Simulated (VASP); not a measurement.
**Gap, carriers and strain in Mg2C**

Aim: the gap of Mg2C, the masses at its band edges and their response to strain. The cell is generated by rule, not measured, and may not be a known phase.

Method: PBE; plane waves and PAW (C, Mg), in the first sound run; inputs show where later runs differ, in VASP 6.6.1.

Report form: the programs' logs are mostly left out.

The structure was built from a prototype and need not be the compound's stable phase.

## Step 1: The structure

It takes space group Fm-3m (No. 225, cubic). Conventional cell: a = 5.187 Å, b = 5.187 Å, c = 5.187 Å, α = 90.00°, β = 90.00°, γ = 90.00°. C has 8 Mg at 2.25 Å nearest. Nearest to Mg lie 4 C at 2.25 Å. Farther neighbours are not listed.

Coordinates:

```cif
data_structure
_symmetry_space_group_name_H-M 'P 1'
_symmetry_Int_Tables_number 1
_cell_length_a 3.6681
_cell_length_b 3.6681
_cell_length_c 3.6681
_cell_angle_alpha 60.000
_cell_angle_beta 60.000
_cell_angle_gamma 60.000
_cell_volume 34.90
loop_
_atom_site_label
_atom_site_type_symbol
_atom_site_fract_x
_atom_site_fract_y
_atom_site_fract_z
_atom_site_occupancy
C1 C 0.00000 0.00000 0.00000 1
Mg2 Mg 0.25000 0.25000 0.25000 1
Mg3 Mg 0.75000 0.75000 0.75000 1
```

## Step 2: Relaxation of the atoms

The cell is kept as given; the atoms are relaxed first, so that no residual force shifts the band edges.

Contents of INCAR:

```
SYSTEM = Mg2C
PREC = Accurate
ENCUT = 520
EDIFF = 1E-06
NELM = 100
ISMEAR = 0
SIGMA = 0.02
LREAL = .FALSE.
ALGO = Normal
GGA = PE
NBANDS = 10
LORBIT = 11
LWAVE = .FALSE.
LCHARG = .FALSE.
KPAR = 4
IBRION = 2
NSW = 40
ISIF = 2
EDIFFG = -0.005
```

Contents of POSCAR:

```
Mg2C
1.0
    0.0000000000      2.5937200000      2.5937200000
    2.5937200000      0.0000000000      2.5937200000
    2.5937200000      2.5937200000      0.0000000000
C Mg
1 2
Direct
    0.0000000000      0.0000000000      0.0000000000
    0.2500000000      0.2500000000      0.2500000000
    0.7500000000      0.7500000000      0.7500000000
```

Contents of KPOINTS:

```
Automatic mesh
0
Gamma
10 10 10
0 0 0
```

PAW data sets: C and Mg (PBE family, release 64).

The run is started by

```
mpirun -np 4 vasp_std
```

Elapsed: 5.8 s, on 4 MPI ranks of AMD EPYC 7R43, shared host; peak memory 0.51 GiB; 20 s of CPU time.

The gap is read on the k-mesh alone, so it is an upper bound where the band edges lie off the mesh. The run keeps the 48 symmetry operations of its start, so it cannot find a distortion of lower symmetry.

The forces vanish from the start, and no atom moves.

This step gave:

```yaml
scf_cycles: 12
electrons: 8
bands: 10
irreducible_k_points: 47
symmetry_operations: 48
free_energy_toten: -11.19 eV
fermi_energy: 4.716 eV
pressure: 18.92 GPa
metallic: no
valence_top_at_k: -0.1, 0.1, 0
conduction_bottom_at_k: 0.5, 0.5, 0
least_direct_gap_at_k: 0.5, 0.5, 0
gap_on_the_k_mesh: 0.7358 eV
least_direct_gap_on_the_k_mesh: 2.313 eV
```

## Step 3: Bands on a dense mesh

A dense even mesh and a path are solved together, since either alone can miss a band edge.

Edit INCAR of step 2 so:

```diff
@@ -10,3 +10,3 @@
 GGA = PE
-NBANDS = 10
+NBANDS = 17
 LORBIT = 11
@@ -15,5 +15,2 @@
 KPAR = 4
-IBRION = 2
-NSW = 40
 ISIF = 2
-EDIFFG = -0.005
```

POSCAR is that of step 2.

Contents of KPOINTS:

```
Automatic mesh
0
Gamma
14 14 14
0 0 0
```

Contents of KPOINTS_OPT:

```
Line mode
24
Line-mode
Reciprocal
  0.00000000   0.00000000   0.00000000 GAMMA
  0.50000000   0.00000000   0.50000000 X

  0.50000000   0.00000000   0.50000000 X
  0.50000000   0.25000000   0.75000000 W

  0.50000000   0.25000000   0.75000000 W
  0.37500000   0.37500000   0.75000000 K

  0.37500000   0.37500000   0.75000000 K
  0.00000000   0.00000000   0.00000000 GAMMA

  0.00000000   0.00000000   0.00000000 GAMMA
  0.50000000   0.50000000   0.50000000 L

  0.50000000   0.50000000   0.50000000 L
  0.62500000   0.25000000   0.62500000 U

  0.62500000   0.25000000   0.62500000 U
  0.50000000   0.25000000   0.75000000 W

  0.50000000   0.25000000   0.75000000 W
  0.50000000   0.50000000   0.50000000 L

  0.50000000   0.50000000   0.50000000 L
  0.37500000   0.37500000   0.75000000 K

  0.62500000   0.25000000   0.62500000 U
  0.50000000   0.00000000   0.50000000 X
```

The run is started by

```
mpirun -np 4 vasp_std
```

Run time: 35 s. Hardware: 4 MPI ranks; peak memory 0.78 GiB; 2.3 min of CPU time.

Numbers from this step:

```
SCF cycles                        : 13
bands                             : 17
irreducible k-points              : 104
Fermi energy                      : 4.734 eV
pressure                          : 18.93 GPa
least gap on mesh and path        : 0.7323 eV
least direct gap on mesh and path : 2.313 eV
valence top at k                  : -0.07143, 0.07143, 0
```

The electronic bands at the labelled points (eV, zero at the valence-band top; v1 is the highest filled band, c1 the lowest empty one):

```
          point      v4     v3     v2     v1    c1    c2     c3     c4
              Γ  -11.23  -0.01  -0.01  -0.01  2.38  7.49   7.49   7.49
0.48 of the way  -10.36  -2.38  -0.86  -0.86  3.33  6.10   7.29   8.91
              X   -8.85  -4.25  -1.58  -1.58  0.73  4.92  10.37  10.46
0.52 of the way   -8.82  -3.95  -2.24  -2.20  2.06  5.98   8.70   9.73
              W   -8.80  -3.19  -3.19  -2.62  3.38  7.07   7.98   7.98
0.52 of the way   -8.84  -3.58  -3.24  -1.83  2.85  6.79   7.99   9.03
              K   -8.87  -3.70  -3.34  -1.23  2.31  6.57   8.94   9.45
0.48 of the way  -10.11  -3.22  -1.52  -0.19  4.92  5.81   7.16   7.50
              Γ  -11.23  -0.01  -0.01  -0.01  2.38  7.49   7.49   7.49
0.48 of the way  -10.58  -2.72  -0.21  -0.21  4.02  7.14   7.19   7.19
              L   -9.43  -5.08  -0.41  -0.41  4.49  6.14   6.14   6.43
0.48 of the way   -9.22  -4.69  -1.72  -0.73  3.91  5.91   7.09   8.20
              U   -8.87  -3.70  -3.34  -1.23  2.31  6.57   8.94   9.45
0.48 of the way   -8.84  -3.58  -3.24  -1.83  2.85  6.79   7.99   9.03
              W   -8.80  -3.19  -3.19  -2.62  3.38  7.07   7.98   7.98
0.52 of the way   -9.16  -4.56  -1.92  -1.00  3.97  5.70   7.70   8.21
              L   -9.43  -5.08  -0.41  -0.41  4.49  6.14   6.14   6.43
0.48 of the way   -9.22  -4.69  -1.72  -0.73  3.91  5.91   7.09   8.20
              K   -8.87  -3.70  -3.34  -1.23  2.31  6.57   8.94   9.45
      jump to U   -8.87  -3.70  -3.34  -1.23  2.31  6.57   8.94   9.45
0.48 of the way   -8.84  -4.10  -2.35  -1.48  1.39  5.49   9.94  10.03
              X   -8.85  -4.25  -1.58  -1.58  0.73  4.92  10.37  10.46
```

Of the projections kept (C, Mg), the largest for each band there; the rest of the weight can lie on other orbitals:

```
point      v4       v3      v2      v1       c1       c2       c3       c4
    Γ  C 0.69   C 0.85  C 0.85  C 0.85   C 0.74  Mg 1.00  Mg 1.00  Mg 1.00
    X  C 0.88  Mg 0.53  C 0.70  C 0.70  Mg 0.75  Mg 1.00   C 0.76   C 0.56
    W  C 0.88   C 0.53  C 0.53  C 0.57   C 0.73  Mg 0.73  Mg 0.61  Mg 0.61
    K  C 0.88  Mg 0.51  C 0.52  C 0.72  Mg 0.61  Mg 0.65  Mg 0.55   C 0.66
    Γ  C 0.69   C 0.85  C 0.85  C 0.85   C 0.74  Mg 1.00  Mg 1.00  Mg 1.00
    L  C 0.83  Mg 0.56  C 0.80  C 0.80  Mg 0.64  Mg 1.00  Mg 1.00   C 0.81
```

At this level the gap is 0.73 eV. At 18.9 GPa the cell is away from the equilibrium volume of this level: left free, it would expand.

## Step 4: Effective masses

Masses follow from the curvature at each edge; two step lengths test the parabola and the numerical noise.

Contents of INCAR:

```
SYSTEM = Mg2C
PREC = Accurate
ENCUT = 520
EDIFF = 1E-08
NELM = 100
ISMEAR = 0
SIGMA = 0.02
LREAL = .FALSE.
ALGO = Normal
GGA = PE
NBANDS = 10
LORBIT = 11
LWAVE = .FALSE.
LCHARG = .FALSE.
KPAR = 4
```

POSCAR is that of step 3.

Contents of KPOINTS:

```
Automatic mesh
0
Gamma
10 10 10
0 0 0
```

Contents of KPOINTS_OPT:

```
points round the band edges
26
Reciprocal
 -0.0714285700   0.0714285700   0.0000000000 1
  0.5000000000   0.5000000000   0.0000000000 1
 -0.0714285700   0.0681261431  -0.0033024269 1
 -0.0714285700   0.0747309969   0.0033024269 1
 -0.0747309969   0.0714285700  -0.0033024269 1
 -0.0681261431   0.0714285700   0.0033024269 1
 -0.0747309969   0.0681261431   0.0000000000 1
 -0.0681261431   0.0747309969   0.0000000000 1
 -0.0714285700   0.0590444692  -0.0123841008 1
 -0.0714285700   0.0838126708   0.0123841008 1
 -0.0838126708   0.0714285700  -0.0123841008 1
 -0.0590444692   0.0714285700   0.0123841008 1
 -0.0838126708   0.0590444692   0.0000000000 1
 -0.0590444692   0.0838126708   0.0000000000 1
  0.5000000000   0.4966975731  -0.0033024269 1
  0.5000000000   0.5033024269   0.0033024269 1
  0.4966975731   0.5000000000  -0.0033024269 1
  0.5033024269   0.5000000000   0.0033024269 1
  0.4966975731   0.4966975731   0.0000000000 1
  0.5033024269   0.5033024269   0.0000000000 1
  0.5000000000   0.4876158992  -0.0123841008 1
  0.5000000000   0.5123841008   0.0123841008 1
  0.4876158992   0.5000000000  -0.0123841008 1
  0.5123841008   0.5000000000   0.0123841008 1
  0.4876158992   0.4876158992   0.0000000000 1
  0.5123841008   0.5123841008   0.0000000000 1
```

The run is started by

```
mpirun -np 4 vasp_std
```

It took 7 s on 4 MPI ranks; peak memory 0.57 GiB; 25 s of CPU time.

Numbers from this step:

```
SCF cycles           : 15
bands                : 10
irreducible k-points : 47
Fermi energy         : 4.716 eV
```

Central differences; holes have negative curvature. Effective masses along the Cartesian axes:

```
edge  band from the gap  direction  step (Å⁻¹)  mass (electron masses)
 VBM                 -1          x       0.008                 -0.6212
 VBM                 -1          y       0.008                 -0.6212
 VBM                 -1          z       0.008                  -1.166
 VBM                 -1          x        0.03                 -0.6238
 VBM                 -1          y        0.03                 -0.6238
 VBM                 -1          z        0.03                  -1.167
 CBM                  1          x       0.008                  0.2015
 CBM                  1          y       0.008                  0.2015
 CBM                  1          z       0.008                  0.4739
 CBM                  1          x        0.03                  0.2026
 CBM                  1          y        0.03                  0.2026
 CBM                  1          z        0.03                  0.4744
```

The run ends at a pressure of 18.93 GPa.

## Step 5: Dielectric tensor, Born charges and zone-centre modes

Perturbation theory gives the screening, the Born charges and the zone-centre modes; it wants a tight threshold.

Edit INCAR of step 4 so:

```diff
@@ -15 +15,3 @@
 KPAR = 4
+IBRION = 8
+LEPSILON = .TRUE.
```

POSCAR is that of step 4.

Contents of KPOINTS:

```
Automatic mesh
0
Gamma
14 14 14
0 0 0
```

The run is started by

```
mpirun -np 4 vasp_std
```

Wall time 3.4 min (4 MPI ranks); peak memory 2.2 GiB.

Energies printed during the response cycles are not total energies of the cell.

Numbers from this step:

| Item | Value |
| --- | --- |
| irreducible k-points | 104 |
| pressure of the cell | 18.93 GPa |
| largest force of the cell | 0 eV/Å |
| gap on the k-mesh | 0.7323 eV |

Electronic dielectric tensor with local fields:

```
7.83 0.00 0.00
0.00 7.83 0.00
0.00 0.00 7.83
```

Ionic part of the static dielectric tensor:

```
5.22 0.00 0.00
0.00 5.22 0.00
0.00 0.00 5.22
```

Born effective charge (e), principal values of the symmetric part by kind of site:

```
atom  atoms with these values    low  middle   high   mean
  C1                        1  -3.10   -3.10  -3.10  -3.10
 Mg2                        2   1.55    1.55   1.55   1.55
```

In full for Mg2:

```
1.55 0.00 0.00
0.00 1.55 0.00
0.00 0.00 1.55
```

Infrared lines, with heights relative to the strongest:

```
position (cm⁻¹)  lines merged  squared mode dipole, relative
            437             3                            0.0
            520             3                            100
```

Transverse limit, no LO-TO splitting. The modes at Γ (shares of kinetic energy by element, %):

```
mode  frequency (cm⁻¹)  symmetry      IR  C %  Mg %
   1               0.0  acoustic  1.1e-9   20    80
   2               0.0  acoustic  1.1e-9   20    80
   3               0.0  acoustic  1.1e-9   20    80
   4             437.1       T2g       0    0   100
   5             437.1       T2g       0    0   100
   6             437.1       T2g       0    0   100
   7             520.2       T1u     1.0   80    20
   8             520.2       T1u     1.0   80    20
   9             520.2       T1u     1.0   80    20
```

Displacements in mode 6 (437.1 cm⁻¹), the largest set to 1:
```
C1   0.00  0.00  0.00
Mg2 -0.93  1.00  0.00
Mg3  0.93 -1.00  0.00
```

Displacements in mode 8 (520.2 cm⁻¹), the largest set to 1:
```
C1   1.00 -0.57  0.00
Mg2 -0.25  0.14  0.00
Mg3 -0.25  0.14  0.00
```

## Step 6: Bands on the mesh of the strain series

The unstrained gap is taken on the mesh of the strained cells, so that mesh errors cancel.

Contents of INCAR:

```
SYSTEM = Mg2C
PREC = Accurate
ENCUT = 520
EDIFF = 1E-06
NELM = 100
ISMEAR = 0
SIGMA = 0.02
LREAL = .FALSE.
ALGO = Normal
GGA = PE
NBANDS = 17
LORBIT = 11
LWAVE = .FALSE.
LCHARG = .FALSE.
KPAR = 4
ISIF = 2
```

POSCAR is that of step 5.

Contents of KPOINTS:

```
Automatic mesh
0
Gamma
10 10 10
0 0 0
```

Contents of KPOINTS_OPT:

```
Line mode
16
Line-mode
Reciprocal
  0.00000000   0.00000000   0.00000000 GAMMA
  0.50000000   0.00000000   0.50000000 X

  0.50000000   0.00000000   0.50000000 X
  0.50000000   0.25000000   0.75000000 W

  0.50000000   0.25000000   0.75000000 W
  0.37500000   0.37500000   0.75000000 K

  0.37500000   0.37500000   0.75000000 K
  0.00000000   0.00000000   0.00000000 GAMMA

  0.00000000   0.00000000   0.00000000 GAMMA
  0.50000000   0.50000000   0.50000000 L

  0.50000000   0.50000000   0.50000000 L
  0.62500000   0.25000000   0.62500000 U

  0.62500000   0.25000000   0.62500000 U
  0.50000000   0.25000000   0.75000000 W

  0.50000000   0.25000000   0.75000000 W
  0.50000000   0.50000000   0.50000000 L

  0.50000000   0.50000000   0.50000000 L
  0.37500000   0.37500000   0.75000000 K

  0.62500000   0.25000000   0.62500000 U
  0.50000000   0.00000000   0.50000000 X
```

The run is started by

```
mpirun -np 4 vasp_std
```

Wall time 23 s (4 MPI ranks); peak memory 0.59 GiB.

This step gave:

| Item | Value |
| --- | --- |
| SCF cycles | 13 |
| bands | 17 |
| irreducible k-points | 47 |
| Fermi energy | 4.734 eV |
| least gap on mesh and path | 0.7321 eV |
| valence top at k | 0.075, 0.075, 0.15 |

Electronic bands along the path, in eV, zero at the valence-band top; v1 is the highest filled band, c1 the lowest empty one:

```
          point      v4     v3     v2     v1    c1    c2     c3     c4
              Γ  -11.24  -0.01  -0.01  -0.01  2.38  7.49   7.49   7.49
0.47 of the way  -10.40  -2.32  -0.83  -0.83  3.41  6.15   7.23   8.86
              X   -8.85  -4.25  -1.58  -1.58  0.73  4.92  10.37  10.46
0.53 of the way   -8.82  -3.94  -2.26  -2.22  2.10  6.02   8.64   9.70
              W   -8.80  -3.19  -3.19  -2.62  3.38  7.07   7.98   7.98
0.47 of the way   -8.83  -3.55  -3.22  -1.94  2.94  6.84   7.88   8.93
              K   -8.87  -3.70  -3.34  -1.24  2.31  6.57   8.94   9.45
0.47 of the way  -10.07  -3.28  -1.58  -0.21  4.95  5.74   7.15   7.53
              Γ  -11.24  -0.01  -0.01  -0.01  2.38  7.49   7.49   7.49
0.47 of the way  -10.60  -2.64  -0.20  -0.20  3.99  7.16   7.23   7.23
              L   -9.43  -5.08  -0.41  -0.41  4.49  6.14   6.14   6.43
0.47 of the way   -9.23  -4.71  -1.67  -0.72  3.95  5.86   7.05   8.17
              U   -8.87  -3.70  -3.34  -1.24  2.31  6.57   8.94   9.45
0.47 of the way   -8.84  -3.59  -3.25  -1.81  2.83  6.78   8.01   9.04
              W   -8.80  -3.19  -3.19  -2.62  3.38  7.07   7.98   7.98
0.53 of the way   -9.17  -4.58  -1.87  -0.97  4.00  5.66   7.63   8.20
              L   -9.43  -5.08  -0.41  -0.41  4.49  6.14   6.14   6.43
0.47 of the way   -9.23  -4.71  -1.67  -0.72  3.95  5.86   7.05   8.17
              K   -8.87  -3.70  -3.34  -1.24  2.31  6.57   8.94   9.45
      jump to U   -8.87  -3.70  -3.34  -1.24  2.31  6.57   8.94   9.45
0.47 of the way   -8.84  -4.09  -2.37  -1.48  1.41  5.51   9.92  10.02
              X   -8.85  -4.25  -1.58  -1.58  0.73  4.92  10.37  10.46
```

Of the projections kept (C, Mg), the largest for each band there; the rest of the weight can lie on other orbitals:

(Unchanged from step 3.)

On this path the gap is indirect, 0.73 eV, with the valence top between K and Γ and the conduction bottom at X. The least direct gap is 2.31 eV.

## Step 7: Strained cell, atoms relaxed, strain hydrostatic -0.5 %

Strain can move atoms inside the cell where symmetry leaves them free, so a relaxation comes before the gap is read.

Edit INCAR of step 6 so:

```diff
@@ -10,3 +10,3 @@
 GGA = PE
-NBANDS = 17
+NBANDS = 10
 LORBIT = 11
@@ -15,2 +15,5 @@
 KPAR = 4
+IBRION = 2
+NSW = 30
 ISIF = 2
+EDIFFG = -0.003
```

Contents of POSCAR:

```
Mg2C
1.0
    0.0000000000      2.5807514000      2.5807514000
    2.5807514000      0.0000000000      2.5807514000
    2.5807514000      2.5807514000      0.0000000000
C Mg
1 2
Direct
    0.0000000000      0.0000000000      0.0000000000
    0.2500000000      0.2500000000      0.2500000000
    0.7500000000      0.7500000000      0.7500000000
```

KPOINTS is that of step 6.

The run is started by

```
mpirun -np 4 vasp_std
```

The job ended after 6 s (4 MPI ranks; peak memory 0.48 GiB; 21 s of CPU time).

The forces vanish from the start, and no atom moves.

Numbers from this step:

| Quantity | Value |
| --- | --- |
| SCF cycles | 12 |
| bands | 10 |
| free energy (TOTEN) | -11.12 eV |
| Fermi energy | 4.746 eV |
| pressure | 21.44 GPa |
| valence top at k | -0.1, 0.1, 0 |
| gap on the k-mesh | 0.7332 eV |
| least direct gap on the k-mesh | 2.315 eV |

## Step 8: Bands of the strained cell, strain hydrostatic -0.5 %

The gap is read at the strained, relaxed geometry.

Edit INCAR of step 7 so:

```diff
@@ -10,3 +10,3 @@
 GGA = PE
-NBANDS = 10
+NBANDS = 17
 LORBIT = 11
@@ -15,5 +15,2 @@
 KPAR = 4
-IBRION = 2
-NSW = 30
 ISIF = 2
-EDIFFG = -0.003
```

POSCAR is that of step 7.

KPOINTS is that of step 7.

KPOINTS_OPT is that of step 6.

The run is started by

```
mpirun -np 4 vasp_std
```

The job ended after 22 s (4 MPI ranks; peak memory 0.6 GiB; 85 s of CPU time).

Numbers from this step:

```yaml
scf_cycles: 13
bands: 17
fermi_energy: 4.776 eV
pressure: 21.45 GPa
least_gap_on_mesh_and_path: 0.7301 eV
least_direct_gap_on_mesh_and_path: 2.316 eV
valence_top_at_k: 0.075, 0.075, 0.15
```

Electronic bands along the path, in eV, zero at the valence-band top; v1 is the highest filled band, c1 the lowest empty one:

```
          point      v4     v3     v2     v1    c1    c2     c3     c4
              Γ  -11.30  -0.01  -0.01  -0.01  2.48  7.60   7.60   7.60
0.53 of the way  -10.21  -2.68  -0.99  -0.99  2.98  5.99   7.75   9.27
              X   -8.87  -4.28  -1.59  -1.59  0.73  5.01  10.54  10.59
0.53 of the way   -8.84  -3.96  -2.28  -2.23  2.11  6.12   8.75   9.85
              W   -8.81  -3.21  -3.21  -2.64  3.40  7.17   8.10   8.10
0.53 of the way   -8.86  -3.60  -3.27  -1.81  2.85  6.88   8.11   9.18
              K   -8.89  -3.72  -3.37  -1.24  2.33  6.67   9.03   9.60
0.47 of the way  -10.11  -3.29  -1.58  -0.20  5.03  5.84   7.20   7.65
              Γ  -11.30  -0.01  -0.01  -0.01  2.48  7.60   7.60   7.60
0.47 of the way  -10.66  -2.65  -0.20  -0.20  4.09  7.26   7.31   7.31
              L   -9.45  -5.12  -0.41  -0.41  4.61  6.20   6.20   6.49
0.47 of the way   -9.26  -4.74  -1.67  -0.71  3.99  5.98   7.12   8.28
              U   -8.89  -3.72  -3.37  -1.24  2.33  6.67   9.03   9.60
0.53 of the way   -8.85  -3.57  -3.24  -1.95  2.96  6.95   7.99   9.07
              W   -8.81  -3.21  -3.21  -2.64  3.40  7.17   8.10   8.10
0.47 of the way   -9.13  -4.47  -2.14  -1.16  3.85  5.96   8.10   8.36
              L   -9.45  -5.12  -0.41  -0.41  4.61  6.20   6.20   6.49
0.47 of the way   -9.26  -4.74  -1.67  -0.71  3.99  5.98   7.12   8.28
              K   -8.89  -3.72  -3.37  -1.24  2.33  6.67   9.03   9.60
      jump to U   -8.89  -3.72  -3.37  -1.24  2.33  6.67   9.03   9.60
0.47 of the way   -8.86  -4.12  -2.38  -1.48  1.42  5.61  10.03  10.15
              X   -8.87  -4.28  -1.59  -1.59  0.73  5.01  10.54  10.59
```

Of the projections kept (C, Mg), the largest for each band there; the rest of the weight can lie on other orbitals:

```
point      v4       v3      v2      v1       c1       c2       c3       c4
    Γ  C 0.68   C 0.85  C 0.85  C 0.85   C 0.74  Mg 1.00  Mg 1.00  Mg 1.00
    X  C 0.87  Mg 0.54  C 0.69  C 0.69  Mg 0.76  Mg 1.00   C 0.76   C 0.55
    W  C 0.88   C 0.53  C 0.53  C 0.56   C 0.73  Mg 0.74  Mg 0.61  Mg 0.61
    K  C 0.87  Mg 0.51  C 0.52  C 0.72  Mg 0.61  Mg 0.65  Mg 0.56   C 0.66
    Γ  C 0.68   C 0.85  C 0.85  C 0.85   C 0.74  Mg 1.00  Mg 1.00  Mg 1.00
    L  C 0.82  Mg 0.57  C 0.80  C 0.80  Mg 0.64  Mg 1.00  Mg 1.00   C 0.81
```

On this path the gap is indirect, 0.73 eV, with the valence top between K and Γ and the conduction bottom at X. The least direct gap is 2.32 eV.

## Step 9: Strained cell, atoms relaxed, strain hydrostatic 0.5 %

Edit INCAR of step 8 so:

```diff
@@ -10,3 +10,3 @@
 GGA = PE
-NBANDS = 17
+NBANDS = 10
 LORBIT = 11
@@ -15,2 +15,5 @@
 KPAR = 4
+IBRION = 2
+NSW = 30
 ISIF = 2
+EDIFFG = -0.003
```

Contents of POSCAR:

```
Mg2C
1.0
    0.0000000000      2.6066886000      2.6066886000
    2.6066886000      0.0000000000      2.6066886000
    2.6066886000      2.6066886000      0.0000000000
C Mg
1 2
Direct
    0.0000000000      0.0000000000      0.0000000000
    0.2500000000      0.2500000000      0.2500000000
    0.7500000000      0.7500000000      0.7500000000
```

KPOINTS is that of step 8.

The run is started by

```
mpirun -np 4 vasp_std
```

The job ended after 5.8 s (4 MPI ranks; peak memory 0.51 GiB; 20 s of CPU time).

The forces vanish from the start, and no atom moves.

(Continued in part 2 of 2.)

[Lines on the potential files, build, host, timing and source positions are cut from VASP's logs without a mark.]

[Logs are printed without paths, hosts, clocks, repeated set-up lines and the standing remarks that a program may print on its own settings, such as how far it seeks lower states.]

[Hosts, paths, dates, database ids (printed as entryN), source tags and the programs' standing remarks are cut or masked in the printed files.]

[In band tables of VASP the shares of atoms and orbitals are scaled to a sum of 1 inside the atoms' spheres.]
